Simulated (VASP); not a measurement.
# YP (Pm-3m) in VASP: a series of runs, part 2 of 2

VASP 6.6.1.

**3. Single point, r2SCAN**

POSCAR

```
YP
1.0
    3.4760620265      0.0000000000      0.0000000000
    0.0000000000      3.4760620265      0.0000000000
    0.0000000000      0.0000000000      3.4760620265
Y P
1 1
Direct
    0.0000000000      0.0000000000      0.0000000000
    0.5000000000      0.5000000000      0.5000000000
```

INCAR.step1

```
PREC     = Accurate       # precision mode
ENCUT    = 520            # plane-wave cutoff, eV
ISMEAR   = -1             # smearing method
SIGMA    = 0.02           # smearing width, eV
LREAL    = False          # projectors in reciprocal space
LASPH    = True           # aspherical terms in the spheres
NELM     = 100            # most SCF steps
NBANDS   = 15             # bands
GGA      = PE             # functional
ALGO     = Normal         # electronic algorithm
EDIFF    = 1E-4           # SCF threshold, eV
LWAVE    = True           # write WAVECAR
LCHARG   = False          # write CHGCAR
```

INCAR.step2

```
PREC     = Accurate       # precision mode
ENCUT    = 520            # plane-wave cutoff, eV
EDIFF    = 1E-6           # SCF threshold, eV
ISMEAR   = -1             # smearing method
SIGMA    = 0.02           # smearing width, eV
LREAL    = False          # projectors in reciprocal space
LASPH    = True           # aspherical terms in the spheres
NELM     = 100            # most SCF steps
ALGO     = Normal         # electronic algorithm
ISIF     = 2              # what is computed and relaxed
LWAVE    = False          # write WAVECAR
LCHARG   = False          # write CHGCAR
METAGGA  = R2SCAN         # meta-GGA
LMIXTAU  = True         
NBANDS   = 15             # bands
ISTART   = 1
```

KPOINTS

```
regular mesh
0
Gamma
  6 6 6
```

Potentials or basis: VASP PAW PBE potentials, release 64 (Y_sv, P).

Run with:

```sh
cat potpaw_PBE.64/Y_sv/POTCAR potpaw_PBE.64/P/POTCAR > POTCAR
cp INCAR.step1 INCAR
mpirun -np 1 vasp_std > vasp.out
cp INCAR.step2 INCAR
mpirun -np 1 vasp_std > vasp.out
```

OUTCAR:

```text
PREC = Accurate
   ENCUT = 520
   EDIFF = 1E-6
   ISMEAR = -1
   LREAL = False
   LASPH = True
   NELM = 100
   ISIF = 2
   METAGGA = R2SCAN
   ISTART = 1

 ion  position               nearest neighbor table
   1  0.000  0.000  0.000-   2 3.01   2 3.01   2 3.01   2 3.01   2 3.01   2 3.01   2 3.01   2 3.01

   2  0.500  0.500  0.500-   1 3.01   1 3.01   1 3.01   1 3.01   1 3.01   1 3.01   1 3.01   1 3.01

  LATTYP: Found a simple cubic cell.
 ALAT       =     3.4760620265

  Lattice vectors:

 A1 = (   3.4760620265,   0.0000000000,   0.0000000000)
 A2 = (   0.0000000000,   3.4760620265,   0.0000000000)
 A3 = (   0.0000000000,   0.0000000000,   3.4760620265)

Analysis of symmetry for initial positions (statically):
=====================================================================
 Subroutine PRICEL returns:
 Original cell was already a primitive cell.

 Routine SETGRP: Setting up the symmetry group for a
 simple cubic supercell.

 Subroutine GETGRP returns: Found 48 space group operations
[... 9 lines left out ...]

 Routine SETGRP: Setting up the symmetry group for a
[... 160 lines left out ...]
      3     -17.8533      2.00000
      4     -17.8533      2.00000
      5      -5.9411      2.00000
      6       5.1474      2.00000
      7       5.1474      2.00000
      8       5.9272      1.06080
      9       5.9272      1.06080
     10       5.9272      1.06077
     11       9.9681      0.00000
     12       9.9681      0.00000
     13       9.9681      0.00000
     14      10.6994      0.00000
[... 329 lines left out ...]
      2     -18.1435      2.00000
      3     -18.1435      2.00000
      4     -18.1435      2.00000
      5      -2.6360      2.00000
      6       1.3000      2.00000
      7       1.3000      2.00000
      8       1.3000      2.00000
      9      10.2379      0.00000
     10      10.2379      0.00000
     11      10.2380      0.00000
     12      11.9971      0.00000
     13      11.9971      0.00000
     14      13.3675      0.00000
     15      13.3675      0.00000

------------------------ aborting loop because EDIFF is reached ----------------------------------------

  FORCE on cell =-STRESS in cart. coord.  units (eV):
  Direction    XX          YY          ZZ          XY          YZ          ZX
  --------------------------------------------------------------------------------------
  -------------------------------------------------------------------------------------
  Total        0.0020025      0.0020025      0.0020025      0.0000000      0.0000000     -0.0000000
  in kB        0.0763873      0.0763873      0.0763873      0.0000000      0.0000000     -0.0000000
  external PRESSURE =       0.0763873 kB  Pullay stress =       0.0000000 kB

 VOLUME and BASIS-vectors are now :
 -----------------------------------------------------------------------------
  energy-cutoff  :      520.00
  volume of cell :       42.00
      direct lattice vectors                 reciprocal lattice vectors
     3.476062027  0.000000000  0.000000000     0.287681863  0.000000000  0.000000000
     0.000000000  3.476062027  0.000000000     0.000000000  0.287681863  0.000000000
     0.000000000  0.000000000  3.476062027     0.000000000  0.000000000  0.287681863

 POSITION                                       TOTAL-FORCE (eV/Angst)
 -----------------------------------------------------------------------------------
      0.00000      0.00000      0.00000         0.000000      0.000000      0.000000
      1.73803      1.73803      1.73803         0.000000      0.000000      0.000000
 -----------------------------------------------------------------------------------
    total drift:                               -0.000000      0.000000      0.000000

  FREE ENERGIE OF THE ION-ELECTRON SYSTEM (eV)
  ---------------------------------------------------
  free  energy   TOTEN  =       -31.7448662188 eV

  energy  without entropy=      -31.7424923037  energy(sigma->0) =      -31.74367926
```

OUTCAR.step1:

```text
PREC = Accurate
   ENCUT = 520
   ISMEAR = -1
   LREAL = False
   LASPH = True
[... 575 lines left out ...]
      0.00000      0.00000      0.00000         0.000000      0.000000      0.000000
      1.73803      1.73803      1.73803         0.000000      0.000000      0.000000
 -----------------------------------------------------------------------------------
    total drift:                               -0.000000      0.000000      0.000000

  FREE ENERGIE OF THE ION-ELECTRON SYSTEM (eV)
  ---------------------------------------------------
  free  energy   TOTEN  =       -13.9942015161 eV

  energy  without entropy=      -13.9933788445  energy(sigma->0) =      -13.99379018
```

Run time: 87 s. Hardware: 1 thread of Intel Xeon 8259CL, shared host; peak memory 0.18 GiB.

Results:

```yaml
Free_energy: -31.7449 eV
Pressure: 0.0 GPa
Band_gap_on_the_k_mesh: zero (band 8 reaches 5.94 eV, above the bottom of band 9 at 5.59 eV)
```

Levels at points of the mesh, in eV from the Fermi level:
```
           k point  band 6  band 7  band 8  band 9  band 10  band 11
(0.00, 0.00, 0.00)   -0.78   -0.78    0.00    0.00     0.00     4.04
(0.50, 0.00, 0.00)   -5.61   -1.15   -1.15    0.42     4.62     5.21
(0.50, 0.50, 0.00)   -3.39   -3.39   -0.51    1.04     2.03     2.03
(0.50, 0.50, 0.50)   -4.63   -4.63   -4.63    4.31     4.31     4.31
```

Caveat: the PAW data sets were made with another functional, which shifts forces and pressure a little.
